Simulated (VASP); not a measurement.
# Nb2InSe8 (a cell with a defect) in VASP: notebook

Runs on Nb2InSe8 (a cell with a defect). Level: PBE. Tasks: single point.

Everything below comes from runs of VASP 6.6.1. Logs are shortened: lines on timing, memory, paths and dates and some standing lists are left out, and cuts for length are marked.

### Step 1. The structure

The cell holds a defect, 11 atoms: a = 6.585 Å, b = 7.350 Å, c = 6.038 Å, α = 90.29°, β = 88.70°, γ = 91.95°.

The cell was built by a generator and needn't be a form met in nature.

### Step 2. Single point, PBE

INCAR

```
ALGO = Fast
EDIFF = 1E-6
ENCUT = 520
GGA = PE
ISIF = 2
ISMEAR = 0
LASPH = True
LCHARG = True
LELF = True
LREAL = False
LVHAR = True
LWAVE = False
NBANDS = 54
NELM = 60
PREC = Accurate
SIGMA = 0.1
```

KPOINTS

```
k-points
0
Gamma
  2 2 3
```

POSCAR

```
Nb2InSe8
1.0
    6.5830420000     -0.1113960000      0.1393770000
   -0.1249720000      7.3486340000     -0.0198090000
    0.0089550000     -0.0145300000      6.0382950000
In Nb Se
1 2 8
Direct
    0.2589179548      0.3183884760      0.5126604032
    0.2498899774      0.8061372988      0.9892098446
    0.7578158695      0.1629644991      0.9857400245
    0.8701172052      0.3963009357      0.2499624479
    0.6039650608      0.3874947347      0.7409972591
    0.0898703406      0.5989395621      0.7391902077
    0.4137873032      0.5956207288      0.2709902743
    0.4375695657      0.0978296283      0.2268158104
    0.0670740901      0.0916255967      0.7745485151
    0.5568353393      0.8914007978      0.7625589209
    0.9286396578      0.8952768957      0.2218507924
```

Potentials or basis: VASP PAW PBE potentials, release 64 (In_d, Nb_sv, Se).

Launch:

```sh
cat potpaw_PBE.64/In_d/POTCAR potpaw_PBE.64/Nb_sv/POTCAR potpaw_PBE.64/Se/POTCAR > POTCAR
mpirun -np 1 vasp_std > vasp.out
```

OUTCAR:

```text
EDIFF = 1E-6
   ENCUT = 520
   GGA = PE
   ISIF = 2
   ISMEAR = 0
   LASPH = True
   LREAL = False
   NELM = 60
   PREC = Accurate

 ion  position               nearest neighbor table
   1  0.259  0.318  0.513-   9 2.58   8 2.65   7 2.67   5 2.72   6 2.72   4 3.11
   2  0.250  0.806  0.989-   6 2.38  10 2.48   7 2.58  11 2.61   9 2.79   8 2.84
   3  0.758  0.163  0.986-   4 2.44   9 2.45   5 2.48   8 2.57  11 2.72  10 2.72
   4  0.870  0.396  0.250-   3 2.44   1 3.11
   5  0.604  0.387  0.741-   3 2.48   1 2.72
   6  0.090  0.599  0.739-   2 2.38   1 2.72
   7  0.414  0.596  0.271-   2 2.58   1 2.67
   8  0.438  0.098  0.227-   3 2.57   1 2.65   2 2.84
   9  0.067  0.092  0.775-   3 2.45   1 2.58   2 2.79
  10  0.557  0.891  0.763-   2 2.48   3 2.72
  11  0.929  0.895  0.222-   2 2.61   3 2.72

  LATTYP: Found a triclinic cell.
 ALAT       =     6.5854595125
 B/A-ratio  =     1.1160532155
 C/A-ratio  =     0.9169169001
 COS(alpha) =     0.0051263518
 COS(beta)  =     0.0226874578
 COS(gamma) =     0.0339673750

  Lattice vectors:

 A1 = (  -6.5830420000,   0.1113960000,  -0.1393770000)
 A2 = (  -0.1249720000,   7.3486340000,  -0.0198090000)
 A3 = (  -0.0089550000,   0.0145300000,  -6.0382950000)

Analysis of symmetry for initial positions (statically):
=====================================================================
 Subroutine PRICEL returns:
 Original cell was already a primitive cell.

 Routine SETGRP: Setting up the symmetry group for a
 triclinic supercell.

 Subroutine GETGRP returns: Found  1 space group operations
 (whereof  1 operations were pure point group operations)
 out of a pool of  2 trial point group operations.

The static configuration has the point symmetry C_1 .

Analysis of symmetry for dynamics (positions and initial velocities):
=====================================================================
 Subroutine PRICEL returns:
 Original cell was already a primitive cell.

 Routine SETGRP: Setting up the symmetry group for a
 triclinic supercell.

 Subroutine GETGRP returns: Found  1 space group operations
 (whereof  1 operations were pure point group operations)
 out of a pool of  2 trial point group operations.

The dynamic configuration has the point symmetry C_1 .

 Subroutine INISYM returns: Found  1 space group operations
 (whereof  1 operations are pure point group operations),
 and found     1 'primitive' translations

----------------------------------------------------------------------------------------

                                     Primitive cell

  volume of cell :     292.0159

  direct lattice vectors                    reciprocal lattice vectors
     6.583042000 -0.111396000  0.139377000     0.151953814  0.002583559 -0.000219136
    -0.124972000  7.348634000 -0.019809000     0.002296508  0.136119641  0.000324140
     0.008955000 -0.014530000  6.038295000    -0.003499891  0.000386915  0.165615784

  length of vectors
     6.585459512  7.349723264  6.038319122     0.151975934  0.136139398  0.165653213

  position of ions in fractional coordinates (direct lattice)
     0.258917955  0.318388476  0.512660403
     0.249889977  0.806137299  0.989209845
     0.757815869  0.162964499  0.985740024
     0.870117205  0.396300936  0.249962448
     0.603965061  0.387494735  0.740997259
     0.089870341  0.598939562  0.739190208
     0.413787303  0.595620729  0.270990274
     0.437569566  0.097829628  0.226815810
     0.067074090  0.091625597  0.774548515
     0.556835339  0.891400798  0.762558921
     0.928639658  0.895276896  0.221850792

  ion indices of the primitive-cell ions
   primitive index   ion index
                 1           1
                 2           2
                 3           3
                 4           4
                 5           5
                 6           6
                 7           7
                 8           8
                 9           9
                10          10
                11          11

----------------------------------------------------------------------------------------

 KPOINTS: k-points

Automatic generation of k-mesh.
 Grid dimensions read from file:
 generate k-points for:    2    2    3

 Generating k-lattice:

  Cartesian coordinates                     Fractional coordinates (reciprocal lattice)
     0.075976907  0.001291780 -0.000109568     0.500000000 -0.000000000 -0.000000000
     0.001148254  0.068059820  0.000162070    -0.000000000  0.500000000  0.000000000
    -0.001166630  0.000128972  0.055205261    -0.000000000  0.000000000  0.333333333

  Length of vectors
     0.075987967  0.068069699  0.055217738

  Shift w.r.t. Gamma in fractional coordinates (k-lattice)
     0.000000000  0.000000000  0.000000000

 Subroutine IBZKPT returns following result:
 ===========================================

 Found      8 irreducible k-points:

 Following reciprocal coordinates:
            Coordinates               Weight
  0.000000  0.000000  0.000000      1.000000
  0.500000  0.000000 -0.000000      1.000000
  0.000000  0.500000 -0.000000      1.000000
  0.500000  0.500000 -0.000000      1.000000
 -0.000000 -0.000000  0.333333      2.000000
  0.500000  0.000000  0.333333      2.000000
 -0.000000  0.500000  0.333333      2.000000
  0.500000  0.500000  0.333333      2.000000
   k-points           NKPTS =      8   k-points in BZ     NKDIM =      8   number of bands    NBANDS=     54
   number of dos      NEDOS =    301   number of ions     NIONS =     11
   total plane-waves  NPLWV = 134400
   dimension x,y,z NGX =    50 NGY =   56 NGZ =   48
   dimension x,y,z NGXF=   100 NGYF=  112 NGZF=   96
   ions per type =               1   2   8
   NGX,Y,Z   is equivalent  to a cutoff of  12.62, 12.67, 13.22 a.u.
   NGXF,Y,Z  is equivalent  to a cutoff of  25.24, 25.33, 26.43 a.u.
 SYSTEM =  unknown system
   PREC   = accura    normal or accurate (medium, high low for compatibility)
   ISTART =      0    job   : 0-new  1-cont  2-samecut
   ICHARG =      2    charge: 1-file 2-atom 10-const
   ISPIN  =      1    spin polarized calculation?
   LNONCOLLINEAR =      F non collinear calculations
   LSORBIT =      F    spin-orbit coupling
   LASPH  =      T    aspherical Exc in radial PAW
   ENCUT  =  520.0 eV  38.22 Ry    6.18 a.u.  12.24 13.67 11.23*2*pi/ulx,y,z
[... 17 lines left out ...]
   EFERMI_NEDOS =   21; number of points for ismear=-14 and -15
   IALGO  =     68    algorithm
   IMIX   =      4    mixing-type and parameters
     AMIX     =   0.40;   BMIX     =  1.00
     AMIX_MAG =   1.60;   BMIX_MAG =  1.00
  volume/ion in A,a.u.               =      26.55       179.15
  Fermi-wavevector in a.u.,A,eV,Ry     =   1.093400  2.066226 16.266086  1.195524
  Thomas-Fermi vector in A             =   2.229685
   LORBIT       =      0    0 simple, 1 ext, 2 COOP (PROOUT), +10 PAW based schemes
   GGA     = PE    functional components
   LHFCALC =     F    Hartree Fock is set to
   AEXX    =    0.0000 exact exchange contribution
   IVDW    =     0    specifies the selected vdW correction
   LEPSILON=     F    determine dielectric tensor
   LRPA    =     F    only Hartree local field effects (RPA)
 non-spin polarized calculation
 RMM-DIIS sequential band-by-band and
 Gauss-broadening in eV      SIGMA  =   0.10
  energy-cutoff  :      520.00
  volume of cell :      292.02
 maximum number of plane-waves:      7885
 NGX is ok and might be reduce to    50
   NGX = 25   NGY = 27   NGZ = 23

 number of electron      87.0000001 magnetization

 Free energy of the ion-electron system (eV)
  ---------------------------------------------------
  ext. energy  EPLUGINS =         0.00000000
  ---------------------------------------------------
  free energy    TOTEN  =       -53.76249638 eV

  energy without entropy =      -53.71462810  energy(sigma->0) =      -53.73856224

 E-fermi :   3.2495     XC(G=0):  -9.2798

 val. band max:        3.2060647848   @ k =   0.5000   0.5000  -0.0000
 cond. band min:       3.2577905065   @ k =  -0.0000  -0.0000   0.3333
 fundamental gap:      0.0517257217
 Fermi energy:         3.2494594820

 k-point     1 :       0.0000    0.0000    0.0000
  band No.  band energies     occupation
      1     -52.0114      2.00000
      2     -51.9902      2.00000
      3     -28.1220      2.00000
      4     -28.1048      2.00000
      5     -28.0796      2.00000
      6     -28.0644      2.00000
[... 46 lines left out ...]
     53       7.0642      0.00000
     54       7.3139      0.00000

 k-point     2 :       0.5000    0.0000   -0.0000
  band No.  band energies     occupation
      1     -52.0114      2.00000
      2     -51.9902      2.00000
      3     -28.1203      2.00000
      4     -28.1076      2.00000
      5     -28.0790      2.00000
      6     -28.0646      2.00000
[... 46 lines left out ...]
     53       6.5319      0.00000
     54       8.1491      0.00000

 k-point     3 :       0.0000    0.5000   -0.0000
  band No.  band energies     occupation
      1     -52.0114      2.00000
      2     -51.9902      2.00000
      3     -28.1220      2.00000
      4     -28.1049      2.00000
      5     -28.0795      2.00000
      6     -28.0644      2.00000
[... 46 lines left out ...]
     53       6.3365      0.00000
     54       6.6471      0.00000

 k-point     4 :       0.5000    0.5000   -0.0000
  band No.  band energies     occupation
      1     -52.0114      2.00000
      2     -51.9902      2.00000
      3     -28.1204      2.00000
      4     -28.1076      2.00000
      5     -28.0789      2.00000
      6     -28.0646      2.00000
[... 46 lines left out ...]
     53       6.8792      0.00000
     54       7.2144      0.00000

 k-point     5 :      -0.0000   -0.0000    0.3333
  band No.  band energies     occupation
      1     -52.0114      2.00000
      2     -51.9902      2.00000
      3     -28.1221      2.00000
      4     -28.1048      2.00000
      5     -28.0796      2.00000
      6     -28.0644      2.00000
[... 46 lines left out ...]
     53       6.7846      0.00000
     54       6.9757      0.00000

 k-point     6 :       0.5000    0.0000    0.3333
  band No.  band energies     occupation
      1     -52.0114      2.00000
      2     -51.9902      2.00000
      3     -28.1203      2.00000
      4     -28.1076      2.00000
      5     -28.0790      2.00000
      6     -28.0646      2.00000
[... 46 lines left out ...]
     53       6.4248      0.00000
     54       6.7613      0.00000

 k-point     7 :      -0.0000    0.5000    0.3333
  band No.  band energies     occupation
      1     -52.0114      2.00000
      2     -51.9902      2.00000
      3     -28.1220      2.00000
      4     -28.1049      2.00000
      5     -28.0795      2.00000
      6     -28.0644      2.00000
[... 46 lines left out ...]
     53       6.8650      0.00000
     54       7.0408      0.00000

 k-point     8 :       0.5000    0.5000    0.3333
  band No.  band energies     occupation
      1     -52.0114      2.00000
      2     -51.9902      2.00000
      3     -28.1204      2.00000
      4     -28.1077      2.00000
      5     -28.0789      2.00000
      6     -28.0646      2.00000
[... 46 lines left out ...]
     53       6.7553      0.00000
     54       7.1870      0.00000

------------------------ aborting loop because EDIFF is reached ----------------------------------------

  FORCE on cell =-STRESS in cart. coord.  units (eV):
  Direction    XX          YY          ZZ          XY          YZ          ZX
  --------------------------------------------------------------------------------------
  -------------------------------------------------------------------------------------
  Total        3.1854309      0.8477037      0.6293502      1.6352731      1.3219557     -2.8302378
  in kB       17.4772160      4.6510195      3.4529987      8.9721049      7.2530549    -15.5284101
  external PRESSURE =       8.5270781 kB  Pullay stress =       0.0000000 kB

 VOLUME and BASIS-vectors are now :
 -----------------------------------------------------------------------------
  energy-cutoff  :      520.00
  volume of cell :      292.02
      direct lattice vectors                 reciprocal lattice vectors
     6.583042000 -0.111396000  0.139377000     0.151953814  0.002583559 -0.000219136
    -0.124972000  7.348634000 -0.019809000     0.002296508  0.136119641  0.000324140
     0.008955000 -0.014530000  6.038295000    -0.003499891  0.000386915  0.165615784

 POSITION                                       TOTAL-FORCE (eV/Angst)
 -----------------------------------------------------------------------------------
      1.66927      2.30343      3.12537        -0.035054      0.240551     -0.381204
      1.55315      5.88180      5.99200        -0.036929     -0.232355      1.049314
      4.97719      1.09883      6.05458        -0.773416      0.432670      0.565450
      5.68073      2.81171      1.62277         0.004882      0.009801      0.229834
      3.93414      2.76951      4.55086         0.588382     -0.140751     -0.046811
      0.52339      4.38064      4.46411        -0.352264      0.256632      0.062249
      2.65197      4.32697      1.68219        -0.168858      1.096497     -0.796527
      2.87034      0.66687      1.42863        -0.311073     -0.759234     -0.079699
      0.43704      0.65460      4.68449         0.635391     -0.797603     -0.323945
      3.56110      6.47747      4.66451         0.301545      0.028489     -0.079738
      6.00338      6.47239      1.45130         0.147395     -0.134697     -0.198922
 -----------------------------------------------------------------------------------
    total drift:                                0.000865     -0.000346     -0.000956

  FREE ENERGIE OF THE ION-ELECTRON SYSTEM (eV)
  ---------------------------------------------------
  free  energy   TOTEN  =       -53.7624963805 eV

  energy  without entropy=      -53.7146281008  energy(sigma->0) =      -53.73856224
```

Run time: 6.7 min. Hardware: 1 thread of Intel Xeon 6975P-C (Granite Rapids), shared host; peak memory 0.39 GiB.

Results:

* Free energy: -53.7625 eV
* Pressure: 0.9 GPa
* Largest force: 1.366 eV/Å
* Band gap on the k mesh: none (metal or under the smearing width)

Forces on the atoms (eV/Å):
```
In  -0.035  0.241 -0.381
Nb  -0.037 -0.232  1.049
Nb  -0.773  0.433  0.565
Se   0.005  0.010  0.230
Se   0.588 -0.141 -0.047
Se  -0.352  0.257  0.062
Se  -0.169  1.096 -0.797
Se  -0.311 -0.759 -0.080
Se   0.635 -0.798 -0.324
Se   0.302  0.028 -0.080
Se   0.147 -0.135 -0.199
```

Stress tensor (GPa, compression positive):
```
 1.75  0.90 -1.55
 0.90  0.47  0.73
-1.55  0.73  0.35
```

Levels at points of the mesh, in eV from the Fermi level:
```csv
k point,band 40,band 41,band 42,band 43,band 44,band 45,band 46,band 47
"(0.00, 0.00, 0.00)",-0.47,-0.28,-0.07,0.06,0.14,0.51,0.99,1.39
"(0.50, 0.00, 0.00)",-0.71,-0.64,-0.33,-0.16,0.09,0.27,1.04,1.48
"(0.00, 0.50, 0.00)",-1.04,-0.94,-0.47,-0.29,0.19,0.40,0.84,1.33
"(0.50, 0.50, 0.00)",-0.69,-0.65,-0.43,-0.34,-0.07,-0.04,0.98,1.43
```

Caveat: the k mesh is coarse (spacing up to 0.48 Å⁻¹), so the values aren't converged.

### Step 3. Single point, PBE

INCAR

```
SYSTEM = Nb2InSe8
PREC = Accurate
ENCUT = 520
EDIFF = 1E-6
ISMEAR = 0
SIGMA = 0.1
LREAL = .False.
LASPH = .True.
NELM = 100
ALGO = Fast
ISIF = 2
LWAVE = .False.
LCHARG = .False.
GGA = PE
NBANDS = 54
```

KPOINTS

```
Automatic mesh
0
Gamma
  2 2 3
  0 0 0
```

POSCAR

```
Nb2InSe8
1.0
    6.5830420000     -0.1113960000      0.1393770000
   -0.1249720000      7.3486340000     -0.0198090000
    0.0089550000     -0.0145300000      6.0382950000
In Nb Se
1 2 8
Direct
    0.2586457275      0.3238639832      0.5138182477
    0.2548639966      0.8018648885      0.9966795200
    0.7538504339      0.1610542308      0.9898605337
    0.8673594493      0.3982677336      0.2555702111
    0.6062488632      0.3927714219      0.7445786039
    0.0817290156      0.5966762367      0.7353747067
    0.4157555450      0.5984511728      0.2655974838
    0.4373681637      0.0947134136      0.2271952787
    0.0723300941      0.0859307885      0.7633606923
    0.5584078930      0.8898938552      0.7540147824
    0.9278689171      0.8970971022      0.2259036716
```

Potentials or basis: VASP PAW PBE potentials, release 64 (In_d, Nb_sv, Se).

Launch:

```sh
cat potpaw_PBE.64/In_d/POTCAR potpaw_PBE.64/Nb_sv/POTCAR potpaw_PBE.64/Se/POTCAR > POTCAR
mpirun -np 1 vasp_std > vasp.out
```

It took 6.4 min on 1 thread of Intel Xeon 6975P-C (Granite Rapids), shared host; peak memory 0.39 GiB.

It converged, with:

| Quantity | Value |
| --- | --- |
| Free energy | -53.9043 eV |
| Pressure | -0.4 GPa |
| Largest force | 1.054 eV/Å |
| Band gap on the k mesh | none (metal or under the smearing width) |

Forces on the atoms (eV/Å):
```
In   0.072  0.161 -0.346
Nb  -0.319 -0.191  0.330
Nb  -0.053  0.322  0.284
Se  -0.026 -0.255 -0.029
Se   0.559 -0.215 -0.079
Se  -0.111  0.661  0.536
Se  -0.107  0.827 -0.645
Se  -0.347 -0.554  0.006
Se  -0.157 -0.666  0.154
Se   0.119  0.064  0.153
Se   0.368 -0.153 -0.363
```

Stress tensor (GPa, compression positive):
```
 0.31  0.72 -0.99
 0.72 -0.41 -0.21
-0.99 -0.21 -0.96
```

Levels at points of the mesh, in eV from the Fermi level:
```
           k point  band 40  band 41  band 42  band 43  band 44  band 45  band 46  band 47
(0.00, 0.00, 0.00)    -0.48    -0.21    -0.02     0.04     0.12     0.56     0.91     1.36
(0.50, 0.00, 0.00)    -0.71    -0.60    -0.34    -0.17     0.08     0.27     1.04     1.38
(0.00, 0.50, 0.00)    -1.03    -0.87    -0.44    -0.27     0.21     0.46     0.78     1.31
(0.50, 0.50, 0.00)    -0.71    -0.64    -0.42    -0.30    -0.12    -0.05     1.01     1.38
```

Caveat: the k mesh is coarse (spacing up to 0.48 Å⁻¹), so the values aren't converged.

### Step 4. Single point, PBE

INCAR

```
SYSTEM = Nb2InSe8
ALGO = Fast
EDIFF = 1E-6
ENCUT = 520
GGA = PE
ISIF = 2
ISMEAR = 0
LASPH = .TRUE.
LCHARG = .FALSE.
LREAL = .FALSE.
LWAVE = .FALSE.
NBANDS = 54
NELM = 100
PREC = Accurate
SIGMA = 0.1
```

KPOINTS

```
k-points
0
G
  2 2 3
  0 0 0
```

POSCAR

```
Nb2InSe8
1.0
    6.5830420000     -0.1113960000      0.1393770000
   -0.1249720000      7.3486340000     -0.0198090000
    0.0089550000     -0.0145300000      6.0382950000
In Nb Se
1 2 8
Direct
    0.2591334065      0.3130228170      0.5104398563
    0.2444643776      0.8102076452      0.9845901354
    0.7597634691      0.1661055324      0.9832175857
    0.8731264911      0.3942488618      0.2448583457
    0.6034972679      0.3814481141      0.7368478133
    0.0973734667      0.6020313564      0.7434328759
    0.4111555561      0.5959158404      0.2738693404
    0.4366515005      0.0988171754      0.2261544514
    0.0636981657      0.0953256717      0.7851859253
    0.5562092039      0.8931167569      0.7714167625
    0.9299250309      0.8929023726      0.2167794621
```

Launch:

```sh
cat potpaw_PBE.64/In_d/POTCAR potpaw_PBE.64/Nb_sv/POTCAR potpaw_PBE.64/Se/POTCAR > POTCAR
mpirun -np 1 vasp_std > vasp.out
```

It took 7.1 min on 1 thread of Intel Xeon 6975P-C (Granite Rapids), shared host; peak memory 0.4 GiB.

The run converged. Its results:

```yaml
Free_energy: -53.5489 eV
Pressure: 2.4 GPa
Largest_force: 1.902 eV/Å
Band_gap_on_the_k_mesh: none (metal or under the smearing width)
```

Forces on the atoms (eV/Å):
```
In  -0.185  0.357 -0.339
Nb   0.372  0.027  1.646
Nb  -1.454  0.395  0.853
Se   0.064  0.285  0.542
Se   0.516  0.041 -0.122
Se  -0.651 -0.407 -0.606
Se  -0.179  1.109 -0.731
Se  -0.222 -0.868 -0.150
Se   1.466 -0.821 -0.891
Se   0.460 -0.030 -0.269
Se  -0.187 -0.088  0.068
```

Stress tensor (GPa, compression positive):
```
 3.44  0.91 -1.91
 0.91  1.79  1.68
-1.91  1.68  2.04
```

Levels at points of the mesh, in eV from the Fermi level:
| k point | band 40 | band 41 | band 42 | band 43 | band 44 | band 45 | band 46 | band 47 |
| --- | --- | --- | --- | --- | --- | --- | --- | --- |
| (0.00, 0.00, 0.00) | -0.47 | -0.33 | -0.12 | 0.05 | 0.15 | 0.46 | 1.10 | 1.44 |
| (0.50, 0.00, 0.00) | -0.73 | -0.67 | -0.34 | -0.13 | 0.11 | 0.27 | 1.02 | 1.61 |
| (0.00, 0.50, 0.00) | -1.05 | -0.97 | -0.50 | -0.33 | 0.18 | 0.37 | 0.90 | 1.37 |
| (0.50, 0.50, 0.00) | -0.70 | -0.65 | -0.43 | -0.37 | -0.06 | -0.01 | 0.94 | 1.48 |

Caveat: the k mesh is coarse (spacing up to 0.48 Å⁻¹), so the values aren't converged.
